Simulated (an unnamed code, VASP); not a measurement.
# GeCl (Cl-GeGe-Cl chair bilayer, AA) in two plane-wave programs, part 2 of 2

Wanted: the spread between two codes on one cell, functional and k mesh. Of the first pair: The structure shown is the start of the unnamed-code relaxation below; VASP solves that cell, so the two are compared at the walk's first step.

VASP 6.6.1 and the unnamed code.

So far: The structure; the unnamed code: relaxation, PBE with D3(BJ); VASP: single point, PBE with D3(BJ), start cell, pair 1.

## Step 3: VASP: single point, PBE with D3(BJ), start cell, pair 1 (continued)

Level of this step: PBE with D3(BJ); plane waves and PAW (Cl, Ge_d) (VASP).

Numbers of over 12 decimals in the logs are rounded to 6 here.

From OUTCAR (step 3):

```text
ion  position               nearest neighbor table
   1  0.667  0.333  0.177-   5 2.22
   2  0.333  0.667  0.279-   6 2.22
   3  0.667  0.333  0.340-   7 2.22
   4  0.333  0.667  0.443-   8 2.22
   5  0.667  0.333  0.220-   1 2.22   6 2.42   6 2.42   6 2.42
   6  0.333  0.667  0.236-   2 2.22   5 2.42   5 2.42   5 2.42
   7  0.667  0.333  0.384-   3 2.22   8 2.42   8 2.42   8 2.42
   8  0.333  0.667  0.400-   4 2.22   7 2.42   7 2.42   7 2.42

  LATTYP: Found a hexagonal cell.
 ALAT       =     3.9600000000
 C/A-ratio  =    12.8686868687

 Subroutine GETGRP returns: Found 12 space group operations
 (whereof  6 operations were pure point group operations)

The static configuration has the point symmetry C_3v.
 The point group associated with its full space group is D_3d.

 Found     12 irreducible k-points:

   k-points           NKPTS =     12   k-points in BZ     NKDIM =     12   number of bands    NBANDS=     52

   dimension x,y,z NGX =    28 NGY =   28 NGZ =  350
   dimension x,y,z NGXF=    56 NGYF=   56 NGZF=  700

   ENCUT  =  410.0 eV  30.13 Ry    5.49 a.u.   6.54  6.54 84.14*2*pi/ulx,y,z

   NELECT =      84.0000    total number of electrons

 k-points in reciprocal lattice and weights: Automatic mesh
   0.00000000  0.00000000  0.00000000       0.012
   0.11111111  0.00000000  0.00000000       0.074
   0.22222222 -0.00000000  0.00000000       0.074
   0.33333333  0.00000000  0.00000000       0.074
   0.44444444 -0.00000000  0.00000000       0.074
   0.11111111  0.11111111  0.00000000       0.074
   0.22222222  0.11111111  0.00000000       0.148
   0.33333333  0.11111111  0.00000000       0.148
   0.44444444  0.11111111  0.00000000       0.074
   0.22222222  0.22222222  0.00000000       0.074
   0.33333333  0.22222222  0.00000000       0.148
   0.33333333  0.33333333  0.00000000       0.025

 dipolmoment           0.000000      0.000000      0.000015 electrons x Angstroem

 average (electrostatic) potential at core
       1 -98.9824       2 -98.9960       3 -98.9959       4 -98.9822       5 -82.8865
       6 -82.8849       7 -82.8847       8 -82.8863

 E-fermi :  -3.0368

 k-point     1 :       0.0000    0.0000    0.0000
  band No.  band energies     occupation
    ...
     38      -5.6205      2.00000
     39      -3.5258      1.99989
     40      -3.5258      1.99989
     41      -3.5100      1.99985
     42      -3.5100      1.99985
     43      -2.6219      0.00050
     44      -2.5119      0.00006
     45      -2.2564      0.00000
     46      -1.9991      0.00000
     47       0.3770      0.00000
    ...

 k-point     2 :       0.1111    0.0000    0.0000
  band No.  band energies     occupation
    ...
     38      -5.6433      2.00000
     39      -4.6246      2.00000
     40      -4.5897      2.00000
     41      -3.7507      2.00000
     42      -3.7299      2.00000
     43      -2.2386      0.00000
     44      -1.9482      0.00000
     45      -1.4144      0.00000
     46      -1.4088      0.00000
     47       0.3763      0.00000
    ...

 k-point     3 :       0.2222   -0.0000    0.0000
  band No.  band energies     occupation
    ...
     38      -5.7067      2.00000
     39      -5.5486      2.00000
     40      -5.4694      2.00000
     41      -4.1630      2.00000
     42      -4.1291      2.00000
     43      -1.9252      0.00000
     44      -1.7655      0.00000
     45      -1.2927      0.00000
     46      -1.2701      0.00000
     47       1.2558      0.00000
    ...

 Edisp (eV)   -1.44075

  Total       4.12024     4.12024    -7.85704    -0.00000     0.00000     0.00000
  in kB       9.53855     9.53855   -18.18943    -0.00000     0.00000     0.00000
  external pressure =        0.30 kB  Pullay stress =        0.00 kB

  energy-cutoff  :      410.00
  volume of cell :      692.07
      direct lattice vectors                 reciprocal lattice vectors
     3.960000000  0.000000000  0.000000000     0.252525253  0.145795505  0.000000000
    -1.980000000  3.429461000  0.000000000     0.000000000  0.291591011  0.000000000
     0.000000000  0.000000000 50.960000000     0.000000000  0.000000000  0.019623234

 POSITION                                       TOTAL-FORCE (eV/Angst)
 -----------------------------------------------------------------------------------
      1.98000      1.14315      9.00000        -0.000000      0.000000      0.769656
     -0.00000      2.28631     14.24000        -0.000000      0.000000     -0.728812
      1.98000      1.14315     17.34000         0.000000      0.000000      0.728812
     -0.00000      2.28631     22.58000         0.000000      0.000000     -0.769656
      1.98000      1.14315     11.22000         0.000000     -0.000000     -0.413897
     -0.00000      2.28631     12.02000         0.000000     -0.000000      0.423485
      1.98000      1.14315     19.56000        -0.000000      0.000000     -0.423485
     -0.00000      2.28631     20.36000        -0.000000      0.000000      0.413897
 -----------------------------------------------------------------------------------
    total drift:                                0.003613     -0.000017      0.001222

  FREE ENERGIE OF THE ION-ELECTRON SYSTEM (eV)
  ---------------------------------------------------
  free  energy   TOTEN  =       -30.8585865536 eV

  energy  without entropy=      -30.8585795973  energy(sigma->0) =      -30.85858308

 vacuum level on the upper side and lower side of the slab         2.451         2.451

 total charge
# of ion       s       p       d       tot
------------------------------------------
    1        1.609   3.467   0.000   5.076
    2        1.610   3.466   0.000   5.076
    3        1.610   3.466   0.000   5.076
    4        1.609   3.467   0.000   5.076
    5        1.124   1.225  10.063  12.412
    6        1.124   1.226  10.063  12.413
    7        1.124   1.226  10.063  12.413
    8        1.124   1.225  10.063  12.412
--------------------------------------------------
tot         10.934  18.767  40.251  69.952

[... 3 further parts left out ...]
```

## Step 4: Differences

Known differences besides the potentials themselves: the unnamed code cuts the interaction across the vacuum, VASP repeats the sheet with a dipole correction (LDIPOL); the cutoff is 420 eV in the unnamed code and 410 eV in VASP. Total energies have different zeros and are not compared.

Forces (eV/Å; atoms numbered as in POSCAR):

```csv
atom,"unnamed code x, y, z","VASP x, y, z"
Cl1,"0.000, 0.000, 0.740","0.000, 0.000, 0.770"
Cl2,"0.000, 0.000, -0.699","0.000, 0.000, -0.729"
Cl3,"0.000, 0.000, 0.699","0.000, 0.000, 0.729"
Cl4,"0.000, 0.000, -0.740","0.000, 0.000, -0.770"
Ge5,"0.000, 0.000, -0.397","0.000, 0.000, -0.414"
Ge6,"0.000, 0.000, 0.402","0.000, 0.000, 0.423"
Ge7,"0.000, 0.000, -0.402","0.000, 0.000, -0.423"
Ge8,"0.000, 0.000, 0.397","0.000, 0.000, 0.414"
```

The forces differ by 14 meV/Å r.m.s., which is 4.1 % of the r.m.s. force of 0.350 eV/Å (both taken over all components). Where the cell holds vacuum, a pressure given here is an average over it and none of the material.

## Step 5: unnamed code: relaxation, PBE with D3(BJ)

This run makes the geometry at which the two programs are then compared.

The structure compared here is the end of the unnamed-code relaxation.

This is the run of step 2 again, met here at its other cell.

## Step 6: VASP: single point, PBE with D3(BJ), relaxed cell, pair 2

The same cell, functional, mesh and smearing now go to VASP, with its own data sets.

INCAR

```
SYSTEM = GeCl
PREC = Accurate
ENCUT = 410
EDIFF = 1E-06
NELM = 120
ISMEAR = -1
SIGMA = 0.05
LREAL = .FALSE.
ALGO = Normal
GGA = PE
IVDW = 12
NBANDS = 52
LORBIT = 11
LWAVE = .FALSE.
LCHARG = .FALSE.
ISIF = 2
LDIPOL = .TRUE.
IDIPOL = 3
DIPOL = 0.5 0.5 0.31
LVHAR = .TRUE.
LASPH = .TRUE.
GGA_COMPAT = .FALSE.
EFERMI = MIDGAP
NELMDL = -8
KPAR = 2
```

POSCAR

```
GeCl
1.0
    4.1437164396      0.0000000000      0.0000000000
   -2.0718582198      3.5885637028      0.0000000000
    0.0000000000      0.0000000000     50.9600000031
Cl Ge
4 4
Direct
    0.6666666666      0.3333333332      0.1833149965
    0.3333333332      0.6666666666      0.2824009672
    0.6666666666      0.3333333332      0.3373007596
    0.3333333332      0.6666666666      0.4363867303
    0.6666666666      0.3333333332      0.2260617239
    0.3333333332      0.6666666666      0.2396628084
    0.6666666666      0.3333333332      0.3800389185
    0.3333333332      0.6666666666      0.3936400029
```

KPOINTS

```
Automatic mesh
0
Gamma
9 9 1
0 0 0
```

Potentials, in the order of the species: Cl and Ge_d (PBE family, release 64).

Run with:

```
mpirun -np 2 vasp_std
```

Output:

```text
[banner, memory and clock lines left out]
running    2 mpi-ranks, on    1 nodes
[...]
LDA part: xc-table for (Slater+PW92), standard interpolation
 [... a notice as in an earlier step ...]

 POSCAR, INCAR and KPOINTS ok, starting setup
[...]
entering main loop
       N       E                     dE             d eps       ncg     rms          rms(c)
DAV:   1     0.765587945570E+03    0.76559E+03   -0.34284E+04  1468   0.157E+03
DAV:   2     0.115010953702E+03   -0.65058E+03   -0.63147E+03  1684   0.359E+02
DAV:   3    -0.208783834957E+02   -0.13589E+03   -0.13370E+03  1644   0.169E+02
DAV:   4    -0.300920380873E+02   -0.92137E+01   -0.90992E+01  1492   0.528E+01
[...]
DAV:  24    -0.298152686634E+02   -0.28563E-05   -0.17558E-07   888   0.573E-03    0.896E-04
DAV:  25    -0.298152718094E+02   -0.31460E-05   -0.85710E-08   868   0.655E-03    0.541E-04
DAV:  26    -0.298152725708E+02   -0.76142E-06   -0.52831E-08   844   0.276E-03
   1 F= -.31162204E+02 E0= -.31160757E+02  d E =-.289247E-02
```

Hardware: 2 MPI ranks of Intel Xeon Platinum 8488C (Sapphire Rapids), shared host.

Parts of OUTCAR (step 6):

```text
 Edisp (eV)   -1.34693

  Total      -0.28158    -0.28158    -0.57842    -0.00000     0.00000     0.00000
  in kB      -0.59536    -0.59536    -1.22296    -0.00000     0.00000     0.00000
  external pressure =       -0.80 kB  Pullay stress =        0.00 kB

 POSITION                                       TOTAL-FORCE (eV/Angst)
 -----------------------------------------------------------------------------------
      2.07186      1.19619      9.34173         0.000000     -0.000000      0.033792
     -0.00000      2.39238     14.39115         0.000000     -0.000000     -0.032292
      2.07186      1.19619     17.18885        -0.000000      0.000000      0.032292
     -0.00000      2.39238     22.23827         0.000000     -0.000000     -0.033792
      2.07186      1.19619     11.52011        -0.000000      0.000000     -0.027922
     -0.00000      2.39238     12.21322        -0.000000     -0.000000      0.025357
      2.07186      1.19619     19.36678         0.000000      0.000000     -0.025357
     -0.00000      2.39238     20.05989         0.000000     -0.000000      0.027922
 -----------------------------------------------------------------------------------
    total drift:                                0.000000      0.000003     -0.000115

  FREE ENERGIE OF THE ION-ELECTRON SYSTEM (eV)
  ---------------------------------------------------
  free  energy   TOTEN  =       -31.1622035664 eV

  energy  without entropy=      -31.1593110920  energy(sigma->0) =      -31.16075733

[... 1 part as in an earlier step ...]

[... 2 further parts left out ...]
[key lines of the parts left out:]
E-fermi :  -3.7694
```

## Step 7: Differences

The two programs side by side:

| quantity | unnamed code | VASP | difference |
| --- | --- | --- | --- |
| gap on the k mesh (eV) | 0.160 | 0.172 | -0.012 |

The largest component of a force difference here is 39 meV/Å. A gap on the mesh is an upper bound, since the band edges may lie between its points. Where the cell holds vacuum, a pressure given here is an average over it and none of the material.

## Step 8: Results

```
r.m.s. force difference (single point, PBE with D3(BJ), start cell, pair 1)   : 4.1 % of the r.m.s. force
r.m.s. force difference (single point, PBE with D3(BJ), relaxed cell, pair 2) : 21 meV/Å
```

**Reading.** The r.m.s. force difference is 21 meV/Å (single point, PBE with D3(BJ), relaxed cell, pair 2), beyond the 12 meV/Å picked in this series as the mark of a large difference. What causes the difference of the single point, PBE with D3(BJ), start cell, pair 1 pair stays open here. What causes the difference of the single point, PBE with D3(BJ), relaxed cell, pair 2 pair stays open here. How closely two codes agree says nothing of how well the functional describes the real material.

[Lines on the potential files, build, host, timing and source positions are cut from VASP's logs without a mark.]

[Logs are printed without paths, hosts, clocks, repeated set-up lines and the standing remarks that a program may print on its own settings, such as how far it seeks lower states.]

[Hosts, paths, dates, database ids (printed as entryN), source tags and the programs' standing remarks are cut or masked in the printed files.]

[VASP runs that did not converge can be left out without a line of their own.]
